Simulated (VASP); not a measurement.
Method: vdW-DF-cx, VASP's PBE PAW potentials (set 64) (plane waves; VASP 6.6.1).

A VASP calculation is set up with these files.

### KPOINTS
```
kpoints
0
G
  14 14 14
0 0 0
```

File POSCAR:
```
TaC
1
    0.0000000000     2.2050615974     2.2050615974
    2.2050615974     0.0000000000     2.2050615974
    2.2050615974     2.2050615974     0.0000000000
Ta C
1 1
Direct
  0.0000000000   0.0000000000   0.0000000000
  0.5000000000   0.5000000000   0.5000000000
```

INCAR:
```
! general
SYSTEM  =TaC
PREC    =Accurate
ENCUT   =520
LREAL   =.FALSE.   ! projection in real space or not
LASPH   =.TRUE.   ! aspherical one-centre terms

! electronic loop
EDIFF   =1E-7
NELM    =100
ALGO    =Normal   ! blocked Davidson
LMAXMIX =6

! smearing
ISMEAR  =1   ! Methfessel-Paxton
SIGMA   =0.1   ! width (eV)

! functional
GGA     =CX
LUSE_VDW=.TRUE.
AGGAC   =0.0

! ions
ISIF    =2   ! forces and stress, cell fixed

! output
LWAVE   =.FALSE.
LCHARG  =.FALSE.
```

POTCAR, in this order: Ta_pv C (PBE.64 set). Program: vasp_std.

The resulting files:

OUTCAR:
```
 ion  position               nearest neighbor table
   1  0.000  0.000  0.000-   2 2.21   2 2.21   2 2.21   2 2.21   2 2.21   2 2.21
   2  0.500  0.500  0.500-   1 2.21   1 2.21   1 2.21   1 2.21   1 2.21   1 2.21
  LATTYP: Found a face centered cubic cell.
 ALAT       =     4.4101231948
 Subroutine PRICEL returns:
 Original cell was already a primitive cell.
 Subroutine GETGRP returns: Found 48 space group operations
The static configuration has the point symmetry O_h .
The dynamic configuration has the point symmetry O_h .
 Subroutine INISYM returns: Found 48 space group operations
 Subroutine IBZKPT returns following result:
 Found    104 irreducible k-points:

 Following reciprocal coordinates:
            Coordinates               Weight
  0.000000  0.000000  0.000000      1.000000
  0.071429  0.000000  0.000000      8.000000
  0.142857  0.000000  0.000000      8.000000
  0.214286  0.000000  0.000000      8.000000
  0.285714  0.000000  0.000000      8.000000
  0.357143  0.000000  0.000000      8.000000
  0.428571  0.000000  0.000000      8.000000
  0.500000  0.000000  0.000000      4.000000
  0.071429  0.071429  0.000000      6.000000
  0.142857  0.071429  0.000000     24.000000
  0.214286  0.071429  0.000000     24.000000
  0.285714  0.071429  0.000000     24.000000
  0.357143  0.071429  0.000000     24.000000
  0.428571  0.071429  0.000000     24.000000
  0.500000  0.071429  0.000000     24.000000
 -0.428571  0.071429  0.000000     24.000000
 -0.357143  0.071429  0.000000     24.000000
 -0.285714  0.071429  0.000000     24.000000
 -0.214286  0.071429  0.000000     24.000000
 -0.142857  0.071429  0.000000     24.000000
 -0.071429  0.071429  0.000000     12.000000
  0.142857  0.142857  0.000000      6.000000
  0.214286  0.142857  0.000000     24.000000
  0.285714  0.142857  0.000000     24.000000
...
```

OSZICAR:
```
       N       E                     dE             d eps       ncg     rms          rms(c)
DAV:   1     0.824836193628E+02    0.82484E+02   -0.83027E+03  2288   0.134E+03
DAV:   2    -0.192183316372E+02   -0.10170E+03   -0.97714E+02  2661   0.323E+02
DAV:   3    -0.223822764000E+02   -0.31639E+01   -0.31003E+01  2888   0.509E+01
DAV:   4    -0.224251955511E+02   -0.42919E-01   -0.42516E-01  2689   0.550E+00
DAV:   5    -0.224259625059E+02   -0.76695E-03   -0.76635E-03  2853   0.568E-01    0.267E+01
DAV:   6    -0.192058550433E+02    0.32201E+01   -0.14523E+01  2483   0.310E+01    0.105E+01
DAV:   7    -0.191561980712E+02    0.49657E-01   -0.28599E-01  2504   0.496E+00    0.619E+00
DAV:   8    -0.191322226880E+02    0.23975E-01   -0.55418E-02  2488   0.221E+00    0.356E-01
DAV:   9    -0.191312855351E+02    0.93715E-03   -0.85294E-03  2627   0.603E-01    0.173E-01
DAV:  10    -0.191310929725E+02    0.19256E-03   -0.13723E-03  2578   0.358E-01    0.273E-02
DAV:  11    -0.191310840730E+02    0.88995E-05   -0.43248E-05  2647   0.753E-02    0.178E-02
DAV:  12    -0.191310821568E+02    0.19162E-05   -0.79632E-06  2694   0.301E-02    0.680E-03
DAV:  13    -0.191310820112E+02    0.14558E-06   -0.24302E-07  2191   0.638E-03    0.787E-04
DAV:  14    -0.191310820215E+02   -0.10293E-07   -0.13114E-08  1237   0.120E-03
   1 F= -.19131082E+02 E0= -.19131008E+02  d E =-.223551E-03
```

**OUTCAR**
```
------------------------ aborting loop because EDIFF is reached ----------------------------------------
  FORCE on cell =-STRESS in cart. coord.  units (eV):
  Direction    XX          YY          ZZ          XY          YZ          ZX
  --------------------------------------------------------------------------------------
  Total        1.4819514      1.4819514      1.4819514     -0.0000000      0.0000000      0.0000000
  in kB      110.7267044    110.7267044    110.7267044     -0.0000000      0.0000000      0.0000000
  external PRESSURE =     110.7267044 kB  Pullay stress =       0.0000000 kB
  volume of cell :       21.44
      direct lattice vectors                 reciprocal lattice vectors
     0.000000000  2.205061597  2.205061597    -0.226751035  0.226751035  0.226751035
     2.205061597  0.000000000  2.205061597     0.226751035 -0.226751035  0.226751035
     2.205061597  2.205061597  0.000000000     0.226751035  0.226751035 -0.226751035
  FREE ENERGIE OF THE ION-ELECTRON SYSTEM (eV)
  ---------------------------------------------------
  free  energy   TOTEN  =       -19.1310820215 eV

  energy  without entropy=      -19.1308584706  energy(sigma->0) =      -19.13100750
```
(Selected blocks of OUTCAR.)

The compound is TaC in the rock salt structure. This cell is one point of a volume scan, at 0.97 of the reference volume. The electron count is odd and the run is not spin-polarised, which forces a metal.
